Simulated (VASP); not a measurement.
Output of a VASP run:

### OUTCAR
```
 ion  position               nearest neighbor table
   1  0.996  0.989  0.025-   2 2.09   2 2.12   2 2.12   2 2.24   2 2.25   2 2.27
   2  0.504  0.511  0.475-   1 2.09   1 2.12   1 2.12   1 2.24   1 2.25   1 2.27
  LATTYP: Found a face centered cubic cell.
 ALAT       =     4.3559800000
 Subroutine PRICEL returns:
 Original cell was already a primitive cell.
 Subroutine GETGRP returns: Found  1 space group operations
The static configuration has the point symmetry C_1 .
The dynamic configuration has the point symmetry C_1 .
 Subroutine INISYM returns: Found  1 space group operations
 Subroutine IBZKPT returns following result:
 Found   1099 irreducible k-points:

 Following reciprocal coordinates:
            Coordinates               Weight
  0.000000  0.000000  0.000000      1.000000
  0.076923  0.000000  0.000000      2.000000
  0.000000  0.076923  0.000000      2.000000
  0.000000  0.000000  0.076923      2.000000
  0.076923  0.076923  0.076923      2.000000
  0.153846  0.000000  0.000000      2.000000
  0.000000  0.153846  0.000000      2.000000
  0.000000  0.000000  0.153846      2.000000
  0.153846  0.153846  0.153846      2.000000
  0.230769  0.000000  0.000000      2.000000
  0.000000  0.230769  0.000000      2.000000
  0.000000  0.000000  0.230769      2.000000
  0.230769  0.230769  0.230769      2.000000
  0.307692  0.000000  0.000000      2.000000
  0.000000  0.307692  0.000000      2.000000
  0.000000  0.000000  0.307692      2.000000
  0.307692  0.307692  0.307692      2.000000
  0.384615  0.000000  0.000000      2.000000
  0.000000  0.384615  0.000000      2.000000
  0.000000  0.000000  0.384615      2.000000
  0.384615  0.384615  0.384615      2.000000
  0.461538  0.000000  0.000000      2.000000
  0.000000  0.461538  0.000000      2.000000
  0.000000  0.000000  0.461538      2.000000
  0.461538  0.461538  0.461538      2.000000
  0.076923  0.076923  0.000000      2.000000
  0.000000  0.076923  0.076923      2.000000
  0.076923  0.000000  0.076923      2.000000
  0.153846  0.076923  0.000000      2.000000
  0.000000  0.153846  0.076923      2.000000
  0.076923  0.000000  0.153846      2.000000
  0.076923  0.076923 -0.076923      2.000000
  0.153846  0.076923  0.153846      2.000000
  0.076923  0.153846  0.000000      2.000000
  0.076923 -0.076923 -0.076923      2.000000
  0.153846  0.153846  0.076923      2.000000
  0.000000  0.076923  0.153846      2.000000
 -0.076923  0.076923 -0.076923      2.000000
  0.076923  0.153846  0.153846      2.000000
  0.153846  0.000000  0.076923      2.000000
   k-points           NKPTS =   1099   k-points in BZ     NKDIM =   1099   number of bands    NBANDS=     12
   number of dos      NEDOS =    301   number of ions     NIONS =      2
   total plane-waves  NPLWV =   8000
   dimension x,y,z NGX =    20 NGY =   20 NGZ =   20
   dimension x,y,z NGXF=    40 NGYF=   40 NGZF=   40
   ions per type =               1   1
   PREC   = accura    normal or accurate (medium, high low for compatibility)
   ISTART =      0    job   : 0-new  1-cont  2-samecut
   ICHARG =      2    charge: 1-file 2-atom 10-const
   ISPIN  =      1    spin polarized calculation?
   LNONCOLLINEAR =      F non collinear calculations
   LSORBIT =      F    spin-orbit coupling
   INIWAV =      1    electr: 0-lowe 1-rand  2-diag
   ENCUT  =  400.0 eV  29.40 Ry    5.42 a.u.   5.02  5.02  5.02*2*pi/ulx,y,z
   NELM   =    100;   NELMIN=  2; NELMDL= -5     # of ELM steps
   EDIFF  = 0.1E-05   stopping-criterion for ELM
   LREAL  =      F    real-space projection
   NLSPLINE    = F    spline interpolate recip. space projectors
   LMAXMIX     =    4 max onsite mixed and CHGCAR
   VOSKOWN=      0    Vosko Wilk Nusair interpolation
   EDIFFG = 0.1E-04   stopping-criterion for IOM
   NSW    =      0    number of steps for IOM
   NBLOCK =      1;   KBLOCK =      1    inner block; outer block
   IBRION =     -1    ionic relax: 0-MD 1-quasi-New 2-CG
...
```

OSZICAR:
```
       N       E                     dE             d eps       ncg     rms          rms(c)
DAV:   1     0.100124170013E+03    0.10012E+03   -0.70939E+03 26452   0.135E+03
DAV:   2    -0.157631874554E+02   -0.11589E+03   -0.11010E+03 27460   0.347E+02
DAV:   3    -0.239057246318E+02   -0.81425E+01   -0.78642E+01 34156   0.893E+01
DAV:   4    -0.242683328250E+02   -0.36261E+00   -0.36209E+00 34428   0.181E+01
DAV:   5    -0.242808178375E+02   -0.12485E-01   -0.12484E-01 35916   0.295E+00    0.185E+01
DAV:   6    -0.193079614755E+02    0.49729E+01   -0.32285E+01 31128   0.698E+01    0.720E+00
DAV:   7    -0.186838394420E+02    0.62412E+00   -0.49436E+00 30476   0.283E+01    0.483E+00
DAV:   8    -0.186459012326E+02    0.37938E-01   -0.15735E-01 29956   0.519E+00    0.296E+00
DAV:   9    -0.186439448323E+02    0.19564E-02   -0.15739E-01 28996   0.497E+00    0.797E-01
DAV:  10    -0.186404714996E+02    0.34733E-02   -0.15958E-02 37640   0.179E+00    0.560E-01
DAV:  11    -0.186388922236E+02    0.15793E-02   -0.78687E-03 27904   0.139E+00    0.130E-01
DAV:  12    -0.186388921963E+02    0.27296E-07   -0.50744E-04 29544   0.328E-01    0.385E-02
DAV:  13    -0.186388782476E+02    0.13949E-04   -0.26125E-05 38156   0.665E-02    0.983E-03
DAV:  14    -0.186388770878E+02    0.11598E-05   -0.13919E-06 23020   0.120E-02    0.369E-03
DAV:  15    -0.186388768556E+02    0.23224E-06   -0.60597E-07 14628   0.133E-02
   1 F= -.18638877E+02 E0= -.18636083E+02  d E =-.558845E-02
```

**OUTCAR**
```
------------------------ aborting loop because EDIFF is reached ----------------------------------------
  FORCE on cell =-STRESS in cart. coord.  units (eV):
  Direction    XX          YY          ZZ          XY          YZ          ZX
  --------------------------------------------------------------------------------------
  Total       -0.5029897     -0.3444765     -0.4828973     -0.1208320      0.1295085      0.0887922
  in kB      -39.0006686    -26.7099190    -37.4427516     -9.3690376     10.0417884      6.8847473
  external PRESSURE =     -34.3844464 kB  Pullay stress =       0.0000000 kB
  volume of cell :       20.66
      direct lattice vectors                 reciprocal lattice vectors
     0.000000000  2.177990000  2.177990000    -0.229569465  0.229569465  0.229569465
     2.177990000  0.000000000  2.177990000     0.229569465 -0.229569465  0.229569465
     2.177990000  2.177990000  0.000000000     0.229569465  0.229569465 -0.229569465
 POSITION                                       TOTAL-FORCE (eV/Angst)
 -----------------------------------------------------------------------------------
      2.20809      2.22373      4.32356        -0.478597     -0.745947      0.517896
      2.14789      2.13225      2.21041         0.478597      0.745947     -0.517896
 -----------------------------------------------------------------------------------
    total drift:                                0.000016      0.000153     -0.000042
  FREE ENERGIE OF THE ION-ELECTRON SYSTEM (eV)
  ---------------------------------------------------
  free  energy   TOTEN  =       -18.6388768556 eV

  energy  without entropy=      -18.6332884092  energy(sigma->0) =      -18.63608263
```
(Selected blocks of OUTCAR.)

**POSCAR**
```
TiC
1
    0.0000000000     2.1779900000     2.1779900000
    2.1779900000     0.0000000000     2.1779900000
    2.1779900000     2.1779900000     0.0000000000
Ti C
1 1
Direct
 -0.0038520000  -0.0110330000   0.0248520000
  0.5038520000   0.5110330000   0.4751480000
```

Question: Reconstruct the remaining input files.

Answer: This is not unique; one that fits is the input of the run itself, PBE GGA, plane waves, VASP's PBE PAW potentials (set 64).

**KPOINTS**
```
Automatic mesh
0
Gamma
13 13 13
0 0 0
```

### INCAR
```
# general
SYSTEM  = TiC
PREC    = Accurate
ENCUT   = 400
LREAL   = .False.
LASPH   = .True.

# electronic loop
EDIFF   = 1E-6
NELM    = 100
ALGO    = Normal
LMAXMIX = 4

# smearing
ISMEAR  = 0
SIGMA   = 0.2

# functional
GGA     = PE

# ions
ISIF    = 2

# output
LWAVE   = .False.
LCHARG  = .False.
```

POTCAR, in this order: Ti_sv C (PBE.64 set). Program: vasp_std.

At this cut-off the stress carries a Pulay error, which pulls relaxed volumes low.

The structure is a typed TiC crystal (Fm-3m). The cell was not relaxed at this level, atoms are displaced from their ideal sites.
